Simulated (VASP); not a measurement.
# MgSe (F-43m) in VASP: single point with LDA

Aim: the single point of MgSe with LDA.

Everything below comes from runs of VASP 6.6.1. Logs are shortened: lines on timing, memory, paths and dates and some standing lists are left out, and cuts for length are marked.

### 1 The structure

It takes space group F-43m (No. 216, cubic). The conventional cell has a = 5.968 Å, b = 5.968 Å, c = 5.968 Å, α = 90.00°, β = 90.00°, γ = 90.00°. Mg (site symmetry -43m) is surrounded by 4 Se at 2.58 Å. Se (site symmetry -43m) is surrounded by 4 Mg at 2.58 Å.

The cell was built by a generator and needn't be a form met in nature.

### 2 Single point, LDA

File INCAR:

```
SYSTEM = MgSe
  ALGO = Normal
  EDIFF = 1E-6
  ENCUT = 520
  GGA = CA
  ISIF = 2
  ISMEAR = -1
  LASPH = .TRUE.
  LCHARG = .TRUE.
  LELF = .TRUE.
  LREAL = .FALSE.
  LVHAR = .TRUE.
  LWAVE = .FALSE.
  NBANDS = 16
  NELM = 100
  PREC = Accurate
  SIGMA = 0.02
```

File KPOINTS:

```
k-points
0
G
  6 8 8
  0 0 0
```

File POSCAR:

```
MgSe
1.0
    5.9680000000      0.0000000000      0.0000000000
    0.0000000000      4.2200132701      0.0000000000
    0.0000000000      0.0000000000      4.2200132701
Mg Se
2 2
Direct
    0.0000000000      0.0000000000      0.0000000000
    0.5000000000      0.5000000000      0.5000000000
    0.2500000000      0.5000000000      0.0000000000
    0.7500000000      0.0000000000      0.5000000000
```

Potentials or basis: VASP PAW LDA potentials, release 64 (Mg, Se).

The run is started by

```bash
> cat potpaw_LDA.64/Mg/POTCAR potpaw_LDA.64/Se/POTCAR > POTCAR
> mpirun -np 1 vasp_std > vasp.out
```

OUTCAR:

```text
SYSTEM = MgSe
   EDIFF = 1E-6
   ENCUT = 520
   GGA = CA
   ISIF = 2
   ISMEAR = -1
   LASPH = .TRUE.
   LREAL = .FALSE.
   NELM = 100
   PREC = Accurate

 ion  position               nearest neighbor table
   1  0.000  0.000  0.000-   3 2.58   4 2.58   4 2.58   3 2.58
   2  0.500  0.500  0.500-   3 2.58   4 2.58   3 2.58   4 2.58
   3  0.250  0.500  0.000-   1 2.58   2 2.58   2 2.58   1 2.58
   4  0.750  0.000  0.500-   1 2.58   2 2.58   1 2.58   2 2.58

  LATTYP: Found a simple tetragonal cell.
 ALAT       =     4.2200132701
 C/A-ratio  =     1.4142135624

  Lattice vectors:

 A1 = (   0.0000000000,   4.2200132701,   0.0000000000)
 A2 = (   0.0000000000,   0.0000000000,   4.2200132701)
 A3 = (   5.9680000000,   0.0000000000,   0.0000000000)

Analysis of symmetry for initial positions (statically):
=====================================================================
 Subroutine PRICEL returns following result:

  LATTYP: Found a face centered cubic cell.
 ALAT       =     5.9680000000

  Lattice vectors:

 A1 = (   2.9840000000,   2.1100066350,   2.1100066350)
 A2 = (   0.0000000000,   0.0000000000,   4.2200132701)
 A3 = (   2.9840000000,  -2.1100066351,   2.1100066350)

   2 primitive cells build up your supercell.

 Routine SETGRP: Setting up the symmetry group for a
 simple tetragonal supercell.

 Subroutine GETGRP returns: Found  8 space group operations
 (whereof  8 operations were pure point group operations)
 out of a pool of 16 trial point group operations.

The static configuration has the point symmetry D_2d.

Analysis of symmetry for dynamics (positions and initial velocities):
=====================================================================
 Subroutine PRICEL returns following result:

  LATTYP: Found a face centered cubic cell.
 ALAT       =     5.9680000000

  Lattice vectors:

 A1 = (   2.9840000000,   2.1100066350,   2.1100066350)
 A2 = (   0.0000000000,   0.0000000000,   4.2200132701)
 A3 = (   2.9840000000,  -2.1100066351,   2.1100066350)

   2 primitive cells build up your supercell.

 Routine SETGRP: Setting up the symmetry group for a
 simple tetragonal supercell.

 Subroutine GETGRP returns: Found  8 space group operations
 (whereof  8 operations were pure point group operations)
 out of a pool of 16 trial point group operations.

The dynamic configuration has the point symmetry D_2d.

 Subroutine INISYM returns: Found  8 space group operations
 (whereof  8 operations are pure point group operations),
 and found     2 'primitive' translations

----------------------------------------------------------------------------------------

                                     Primitive cell

  volume of cell :      53.1406

  direct lattice vectors                    reciprocal lattice vectors
     2.984000000  2.110006635  2.110006635     0.167560322  0.236966079  0.000000000
     0.000000000  0.000000000  4.220013270    -0.167560322  0.000000000  0.236966079
     2.984000000 -2.110006635  2.110006635     0.167560322 -0.236966079  0.000000000

  length of vectors
     4.220013270  4.220013270  4.220013270     0.290222991  0.290222991  0.290222991

  position of ions in fractional coordinates (direct lattice)
     0.000000000  0.000000000  0.000000000
     0.750000000  0.750000000  0.750000000

  ion indices of the primitive-cell ions
   primitive index   ion index
                 1           1
                 2           3

----------------------------------------------------------------------------------------

 KPOINTS: k-points

Automatic generation of k-mesh.
 Grid dimensions read from file:
 generate k-points for:    6    8    8

 Generating k-lattice:

  Cartesian coordinates                     Fractional coordinates (reciprocal lattice)
     0.027926720  0.000000000  0.000000000     0.166666667  0.000000000  0.000000000
     0.000000000  0.029620760  0.000000000     0.000000000  0.125000000  0.000000000
     0.000000000  0.000000000  0.029620760     0.000000000  0.000000000  0.125000000

  Length of vectors
     0.027926720  0.029620760  0.029620760

  Shift w.r.t. Gamma in fractional coordinates (k-lattice)
     0.000000000  0.000000000  0.000000000

 Subroutine IBZKPT returns following result:
 ===========================================

 Found     60 irreducible k-points:

 Following reciprocal coordinates:
            Coordinates               Weight
  0.000000  0.000000  0.000000      1.000000
  0.166667  0.000000  0.000000      2.000000
  0.333333  0.000000  0.000000      2.000000
  0.500000  0.000000  0.000000      1.000000
  0.000000  0.125000  0.000000      4.000000
  0.166667  0.125000  0.000000      8.000000
[... 16 lines left out ...]
  0.333333  0.125000  0.125000      8.000000
  0.500000  0.125000  0.125000      4.000000
 [... further k-points ...]
   k-points           NKPTS =     60   k-points in BZ     NKDIM =     60   number of bands    NBANDS=     16
   number of dos      NEDOS =    301   number of ions     NIONS =      4
   total plane-waves  NPLWV =  49152
   dimension x,y,z NGX =    48 NGY =   32 NGZ =   32
   dimension x,y,z NGXF=    96 NGYF=   64 NGZF=   64
   ions per type =               2   2
   NGX,Y,Z   is equivalent  to a cutoff of  13.37, 12.61, 12.61 a.u.
   NGXF,Y,Z  is equivalent  to a cutoff of  26.74, 25.21, 25.21 a.u.
 SYSTEM =  MgSe
   PREC   = accura    normal or accurate (medium, high low for compatibility)
   ISTART =      0    job   : 0-new  1-cont  2-samecut
   ICHARG =      2    charge: 1-file 2-atom 10-const
   ISPIN  =      1    spin polarized calculation?
   LNONCOLLINEAR =      F non collinear calculations
   LSORBIT =      F    spin-orbit coupling
   LASPH  =      T    aspherical Exc in radial PAW
   ENCUT  =  520.0 eV  38.22 Ry    6.18 a.u.  11.10  7.85  7.85*2*pi/ulx,y,z
   NELM   =    100;   NELMIN=  2; NELMDL= -5     # of ELM steps
   EDIFF  = 0.1E-05   stopping-criterion for ELM
   LREAL  =      F    real-space projection
   EDIFFG = 0.1E-04   stopping-criterion for IOM
   NSW    =      0    number of steps for IOM
   IBRION =     -1    ionic relax: 0-MD 1-quasi-New 2-CG
   NFREE  =      0    steps in history (QN), initial steepest desc. (CG)
   ISIF   =      2    stress and relaxation
   ISYM   =      2    0-nonsym 1-usesym 2-fastsym
   POTIM  = 0.5000    time-step for ionic-motion
   TEBEG  =    0.0;   TEEND  =   0.0 temperature during run
   PSTRESS=    0.0 pullay stress
   NELECT =      16.0000    total number of electrons
   NUPDOWN=      -1.0000    fix difference up-down
   EMIN   =  10.00;   EMAX   =-10.00  energy-range for DOS
   EFERMI =   0.00;   METHOD = LEGACY
   ISMEAR =    -1;   SIGMA  =   0.02  broadening in eV -4-tet -1-fermi 0-gaus
   EFERMI_NEDOS =   21; number of points for ismear=-14 and -15
   IALGO  =     38    algorithm
   IMIX   =      4    mixing-type and parameters
     AMIX     =   0.40;   BMIX     =  1.00
     AMIX_MAG =   1.60;   BMIX_MAG =  1.00
  volume/ion in A,a.u.               =      26.57       179.31
  Fermi-wavevector in a.u.,A,eV,Ry     =   0.870889  1.645741 10.319301  0.758447
  Thomas-Fermi vector in A             =   1.989918
   LORBIT       =      0    0 simple, 1 ext, 2 COOP (PROOUT), +10 PAW based schemes
   GGA     = CA    functional components
   LHFCALC =     F    Hartree Fock is set to
   AEXX    =    0.0000 exact exchange contribution
   IVDW    =     0    specifies the selected vdW correction
   LEPSILON=     F    determine dielectric tensor
   LRPA    =     F    only Hartree local field effects (RPA)
 non-spin polarized calculation
  energy-cutoff  :      520.00
  volume of cell :      106.28
 maximum number of plane-waves:      2916
 NGX is ok and might be reduce to    48
   NGX = 23   NGY = 15   NGZ = 15

 number of electron      15.9999995 magnetization

 Free energy of the ion-electron system (eV)
  ---------------------------------------------------
  ext. energy  EPLUGINS =         0.00000000
  ---------------------------------------------------
  free energy    TOTEN  =       -16.89958387 eV

  energy without entropy =      -16.89958387  energy(sigma->0) =      -16.89958387

 E-fermi :   0.9339     XC(G=0):  -8.4772

 val. band max:        0.5062016735   @ k =   0.0000   0.0000   0.0000
 cond. band min:       2.8604437973   @ k =   0.0000   0.0000   0.0000
 fundamental gap:      2.3542421238
 Fermi energy:         0.9339488414

 k-point     1 :       0.0000    0.0000    0.0000
  band No.  band energies     occupation
      1     -11.1044      2.00000
      2     -10.3816      2.00000
      3      -2.4495      2.00000
      4      -0.6044      2.00000
      5      -0.6044      2.00000
      6       0.5062      2.00000
[... 8 lines left out ...]
     15      10.7197      0.00000
     16      10.7219      0.00000

 k-point     2 :       0.1667    0.0000    0.0000
  band No.  band energies     occupation
      1     -11.0613      2.00000
      2     -10.4364      2.00000
      3      -2.3274      2.00000
      4      -0.5440      2.00000
      5      -0.5440      2.00000
      6       0.0686      2.00000
[... 8 lines left out ...]
     15       9.8068      0.00000
     16      10.1739      0.00000

 k-point     3 :       0.3333    0.0000    0.0000
  band No.  band energies     occupation
      1     -10.9401      2.00000
      2     -10.5806      2.00000
      3      -1.9733      2.00000
      4      -0.7025      2.00000
      5      -0.3713      2.00000
      6      -0.3713      2.00000
[... 8 lines left out ...]
     15       8.5367      0.00000
     16       8.9052      0.00000

 k-point     4 :       0.5000    0.0000    0.0000
  band No.  band energies     occupation
      1     -10.7660      2.00000
      2     -10.7660      2.00000
      3      -1.4168      2.00000
      4      -1.4168      2.00000
      5      -0.1141      2.00000
      6      -0.1141      2.00000
[... 8 lines left out ...]
     15       9.0164      0.00000
     16       9.0164      0.00000
[... 324 lines left out ...]
 k-point    22 :       0.1667    0.1250    0.1250
  band No.  band energies     occupation
      1     -10.9706      2.00000
      2     -10.4250      2.00000
      3      -2.2305      2.00000
      4      -0.8815      2.00000
      5      -0.6677      2.00000
      6      -0.6282      2.00000
[... 8 lines left out ...]
     15       8.5720      0.00000
     16       9.3241      0.00000

 k-point    23 :       0.3333    0.1250    0.1250
  band No.  band energies     occupation
      1     -10.8626      2.00000
      2     -10.5481      2.00000
      3      -2.0510      2.00000
      4      -1.2287      2.00000
      5      -0.6973      2.00000
      6      -0.3014      2.00000
[... 8 lines left out ...]
     15       7.9881      0.00000
     16       9.1126      0.00000

 k-point    24 :       0.5000    0.1250    0.1250
  band No.  band energies     occupation
      1     -10.7090      2.00000
      2     -10.7090      2.00000
      3      -1.7140      2.00000
      4      -1.7140      2.00000
      5      -0.4110      2.00000
      6      -0.4110      2.00000
[... 8 lines left out ...]
     15       8.7349      0.00000
     16       8.7349      0.00000

 [... further k-points ...]
[... 5 lines left out ...]
  --------------------------------------------------------------------------------------
  -------------------------------------------------------------------------------------
  Total       -1.5875111     -1.5868361     -1.5868361      0.0000000      0.0000000      0.0000000
  in kB      -23.9315538    -23.9213790    -23.9213790      0.0000000      0.0000000      0.0000000
  external PRESSURE =     -23.9247706 kB  Pullay stress =       0.0000000 kB

 VOLUME and BASIS-vectors are now :
 -----------------------------------------------------------------------------
  energy-cutoff  :      520.00
  volume of cell :      106.28
      direct lattice vectors                 reciprocal lattice vectors
     5.968000000  0.000000000  0.000000000     0.167560322  0.000000000  0.000000000
     0.000000000  4.220013270  0.000000000     0.000000000  0.236966079  0.000000000
     0.000000000  0.000000000  4.220013270     0.000000000  0.000000000  0.236966079

 POSITION                                       TOTAL-FORCE (eV/Angst)
 -----------------------------------------------------------------------------------
      0.00000      0.00000      0.00000         0.000000      0.000000     -0.000000
      2.98400      2.11001      2.11001         0.000000     -0.000000     -0.000000
      1.49200      2.11001      0.00000        -0.000000     -0.000000     -0.000000
      4.47600      0.00000      2.11001        -0.000000      0.000000      0.000000
 -----------------------------------------------------------------------------------
    total drift:                               -0.000000      0.000000      0.000000

  FREE ENERGIE OF THE ION-ELECTRON SYSTEM (eV)
  ---------------------------------------------------
  free  energy   TOTEN  =       -16.8995838711 eV

  energy  without entropy=      -16.8995838711  energy(sigma->0) =      -16.89958387
```

Run time: 37 s. Hardware: 1 thread of Intel Xeon Platinum 8488C (Sapphire Rapids), shared host; peak memory 0.24 GiB.

What came out:

- Free energy: -16.8996 eV
- Pressure: -2.4 GPa
- Band gap on the k mesh: 2.35 eV

LDA gaps usually lie below the measured ones, often by a third to a half.
